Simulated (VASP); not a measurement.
Calculation: PBE GGA, VASP's PBE PAW potentials (set 64) (plane waves; VASP 6.6.1).

VASP input:

KPOINTS:
```
Automatic mesh
0
Gamma
14 14 14
0 0 0
```

### POSCAR
```
NbC
1
    0.0000000000     2.1793840800     2.1793840800
    2.1793840800    -0.0000000000     2.1793840800
    2.1793840800     2.1793840800     0.0000000000
Nb C
1 1
Direct
  0.0000000000   0.0000000000   0.0000000000
  0.5000000000   0.5000000000   0.5000000000
```

### INCAR
```
SYSTEM = NbC
PREC = Accurate; ENCUT = 620; LREAL = .FALSE.
LASPH = .TRUE.
EDIFF = 1E-6; NELM = 100; ALGO = Normal
LMAXMIX = 4
ISMEAR = 1; SIGMA = 0.1
GGA = PE
IBRION = 2; NSW = 40; ISIF = 3
EDIFFG = -0.02; PSTRESS = 450
LWAVE = .FALSE.; LCHARG = .FALSE.
```

POTCAR, in this order: Nb_sv C (PBE.64 set). Program: vasp_std.

Output

### OSZICAR
```
       N       E                     dE             d eps       ncg     rms          rms(c)
DAV:   1     0.172870055953E+03    0.17287E+03   -0.10293E+04  2496   0.165E+03
DAV:   2    -0.126586898598E+02   -0.18553E+03   -0.17789E+03  2760   0.545E+02
DAV:   3    -0.234186352808E+02   -0.10760E+02   -0.10289E+02  3640   0.104E+02
DAV:   4    -0.240698228423E+02   -0.65119E+00   -0.64433E+00  3740   0.260E+01
DAV:   5    -0.241013563248E+02   -0.31533E-01   -0.31489E-01  3860   0.452E+00    0.143E+01
DAV:   6    -0.204559639264E+02    0.36454E+01   -0.17782E+01  3840   0.390E+01    0.411E+00
DAV:   7    -0.203853260174E+02    0.70638E-01   -0.53641E-01  3220   0.848E+00    0.261E+00
DAV:   8    -0.203893423246E+02   -0.40163E-02   -0.10607E-01  3212   0.343E+00    0.620E-01
DAV:   9    -0.203867991754E+02    0.25431E-02   -0.29312E-02  3644   0.123E+00    0.322E-01
DAV:  10    -0.203869289218E+02   -0.12975E-03   -0.16321E-03  3280   0.520E-01    0.109E-01
DAV:  11    -0.203868065716E+02    0.12235E-03   -0.68767E-04  3648   0.212E-01    0.269E-02
DAV:  12    -0.203868073443E+02   -0.77267E-06   -0.30269E-05  3776   0.892E-02    0.898E-03
DAV:  13    -0.203868063102E+02    0.10341E-05   -0.75143E-06  3812   0.247E-02    0.294E-03
DAV:  14    -0.203868064236E+02   -0.11335E-06   -0.67105E-07  1632   0.154E-02
   1 F= -.14572027E+02 E0= -.14571721E+02  d E =-.145720E+02
       N       E                     dE             d eps       ncg     rms          rms(c)
DAV:   1    -0.216913115672E+02   -0.13045E+01   -0.85971E+01  2604   0.153E+02    0.163E+01
DAV:   2    -0.195389999682E+02    0.21523E+01   -0.54912E+00  3040   0.389E+01    0.502E+00
DAV:   3    -0.191634781920E+02    0.37552E+00   -0.24778E+00  3980   0.171E+01    0.262E+00
DAV:   4    -0.192163046233E+02   -0.52826E-01   -0.12174E-01  3188   0.370E+00    0.117E+00
DAV:   5    -0.192372856316E+02   -0.20981E-01   -0.70865E-02  4348   0.254E+00    0.115E+00
DAV:   6    -0.192605988334E+02   -0.23313E-01   -0.44351E-02  4640   0.207E+00    0.311E-01
DAV:   7    -0.192598680504E+02    0.73078E-03   -0.47293E-03  3784   0.777E-01    0.963E-02
DAV:   8    -0.192597835867E+02    0.84464E-04   -0.26879E-04  4124   0.211E-01    0.286E-02
DAV:   9    -0.192597834175E+02    0.16917E-06   -0.21474E-05  3968   0.287E-02    0.175E-02
DAV:  10    -0.192597789774E+02    0.44401E-05   -0.14385E-05  3912   0.432E-02    0.196E-03
DAV:  11    -0.192597789784E+02   -0.99135E-09   -0.23088E-07  1472   0.649E-03
   2 F= -.14221049E+02 E0= -.14220793E+02  d E =0.350978E+00
       N       E                     dE             d eps       ncg     rms          rms(c)
DAV:   1    -0.214868984108E+02   -0.22271E+01   -0.49421E+01  2620   0.119E+02    0.100E+01
DAV:   2    -0.204831784070E+02    0.10037E+01   -0.49932E+00  3404   0.341E+01    0.415E+00
DAV:   3    -0.201958487650E+02    0.28733E+00   -0.83173E-01  4228   0.994E+00    0.776E-01
DAV:   4    -0.202097510935E+02   -0.13902E-01   -0.13710E-01  4264   0.322E+00    0.842E-01
DAV:   5    -0.202298461648E+02   -0.20095E-01   -0.18727E-02  4560   0.111E+00    0.394E-01
DAV:   6    -0.202371465437E+02   -0.73004E-02   -0.22609E-02  4576   0.136E+00    0.384E-02
DAV:   7    -0.202372706815E+02   -0.12414E-03   -0.91517E-04  3148   0.276E-01    0.422E-02
DAV:   8    -0.202372546846E+02    0.15997E-04   -0.18903E-04  4560   0.134E-01    0.392E-02
DAV:   9    -0.202372705171E+02   -0.15833E-04   -0.13777E-05  2916   0.517E-02    0.886E-03
DAV:  10    -0.202372712283E+02   -0.71120E-06   -0.11096E-06  1940   0.138E-02
   3 F= -.14604618E+02 E0= -.14604315E+02  d E =-.325906E-01
       N       E                     dE             d eps       ncg     rms          rms(c)
DAV:   1    -0.202294909485E+02    0.77796E-02   -0.84575E-03  2608   0.153E+00    0.140E-01
DAV:   2    -0.202292977751E+02    0.19317E-03   -0.71320E-04  3052   0.422E-01    0.485E-02
DAV:   3    -0.202292555797E+02    0.42195E-04   -0.16907E-04  4584   0.146E-01    0.166E-02
DAV:   4    -0.202292608271E+02   -0.52475E-05   -0.10614E-05  3684   0.269E-02    0.101E-02
DAV:   5    -0.202292657802E+02   -0.49531E-05   -0.99016E-06  4056   0.281E-02    0.928E-03
DAV:   6    -0.202292679073E+02   -0.21271E-05   -0.87286E-07  1816   0.110E-02    0.329E-03
DAV:   7    -0.202292682316E+02   -0.32422E-06   -0.50709E-07  1344   0.873E-03
   4 F= -.14604692E+02 E0= -.14604390E+02  d E =-.326651E-01
```

OUTCAR:
```
------------------------ aborting loop because EDIFF is reached ----------------------------------------
  FORCE on cell =-STRESS in cart. coord.  units (eV):
  Direction    XX          YY          ZZ          XY          YZ          ZX
  --------------------------------------------------------------------------------------
  Total        5.6148083      5.6148083      5.6148083     -0.0000000     -0.0000000      0.0000000
  in kB      449.2185071    449.2185071    449.2185071     -0.0000000     -0.0000000      0.0000000
  external PRESSURE =      -0.7814929 kB  Pullay stress =     450.0000000 kB
  volume of cell :       20.03
      direct lattice vectors                 reciprocal lattice vectors
     0.000000000  2.155357387  2.155357387    -0.231980090  0.231980090  0.231980090
     2.155357387 -0.000000000  2.155357387     0.231980090 -0.231980090  0.231980090
     2.155357387  2.155357387 -0.000000000     0.231980090  0.231980090 -0.231980090
  FREE ENERGIE OF THE ION-ELECTRON SYSTEM (eV)
  ---------------------------------------------------
  free  energy   TOTEN  =       -20.2292682316 eV

  energy  without entropy=      -20.2283607288  energy(sigma->0) =      -20.22896573
  enthalpy is  TOTEN    =       -14.6046920441 eV   P V=        5.6245761874

 reached required accuracy - stopping structural energy minimisation
```
(Selected blocks of OUTCAR.)

CONTCAR:
```
NbC
   1.00000000000000
     0.0000000000000000    2.1553573869540394    2.1553573869540394
     2.1553573869540394   -0.0000000000000000    2.1553573869540394
     2.1553573869540394    2.1553573869540394   -0.0000000000000000
  Nb              C
     1     1
Direct
     1.0000000000000000    1.0000000000000000    0.0000000000000000
     0.5000000000000000    0.5000000000000000    0.5000000000000000
```

Energy and stress use the plane-wave basis of the starting cell.

The compound is NbC in the rock salt structure. This run relaxes it under an external pressure of 45 GPa. Symmetry was kept, so distortions that lower it aren't found. The electron count is odd and the run is not spin-polarised, which forces a metal.
